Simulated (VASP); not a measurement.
VASP runs on NaSbF$_{6}$ (space group Fm-3m) share one base input (LDA (Ceperley-Alder, Perdew-Zunger), plane waves, VASP's LDA PAW potentials (set 64)) and change the settings named in each case.

**INCAR**
```
SYSTEM = NaSbF6
PREC = Accurate
ENCUT = 400
EDIFF = 1E-6
NELM = 100
ALGO = Normal
LREAL = .FALSE.
LASPH = .TRUE.
ISMEAR = -1
SIGMA = 0.01
LMAXMIX = 4
LWAVE = .FALSE.
LCHARG = .FALSE.
ISIF = 2
```

POSCAR:
```
NaSbF6
1
    0.0000000000     4.1077300000     4.1077300000
    4.1077300000     0.0000000000     4.1077300000
    4.1077300000     4.1077300000     0.0000000000
Na Sb F
1 1 6
Direct
  0.5000000000   0.5000000000   0.5000000000
  0.0000000000   0.0000000000   0.0000000000
  0.7712800000   0.7712800000   0.2287200000
  0.2287200000   0.2287200000   0.7712800000
  0.2287200000   0.7712800000   0.7712800000
  0.7712800000   0.2287200000   0.2287200000
  0.7712800000   0.2287200000   0.7712800000
  0.2287200000   0.7712800000   0.2287200000
```

KPOINTS:
```
Automatic mesh
0
Gamma
5 5 5
0 0 0
```

POTCAR, in this order: Na_pv Sb F (LDA.64 set). Program: vasp_std.

```csv
change,E(σ→0) (eV/atom),pressure (GPa),largest force (eV/Å)
base run,-5.0257,-6.79,0.416
"GGA = PS, POTCAR Na_pv Sb F (PBE.64 set)",-4.7375,…,…
"GGA_COMPAT = .FALSE., LNONCOLLINEAR = .TRUE., LSORBIT = .TRUE., MAGMOM = 0.0 0.0 0.0 0.0 0.0 0.0 0.0 0.0 0.0 0.0 0.0 0.0 0.0 0.0 0.0 0.0 0.0 0.0 0.0 0.0 0.0 0.0 0.0 0.0, program vasp_ncl",-5.0306,-6.80,0.413
KPOINTS 2×2×2 Γ-centred mesh,-5.0244,-6.81,0.414
```

### Question
What belongs in the gaps?

### Answer

- GGA = PS, POTCAR Na_pv Sb F (PBE.64 set), pressure (GPa): -4.16
- GGA = PS, POTCAR Na_pv Sb F (PBE.64 set), largest force (eV/Å): 0.583

Energies of different potentials or functionals have different zeros.  Unless said otherwise, spin-orbit coupling is left out, though it shifts the bands of the heavy elements here. At 400 eV the pressure can carry a Pulay error.

Left out are runs that ran out of time, are held back, or changed the cell or the kind of run, fixed moments of cells without a moment, rows past the twelfth, gaps on odd meshes, pressures of charged cells and columns that move by less than the noise.

The structure comes from a computed database's NaSbF6 entry (Fm-3m); how it stands against other phases isn't given here. The cell was not relaxed at this level, forces remain on its atoms, its lattice was scaled by up to 2.5 %.
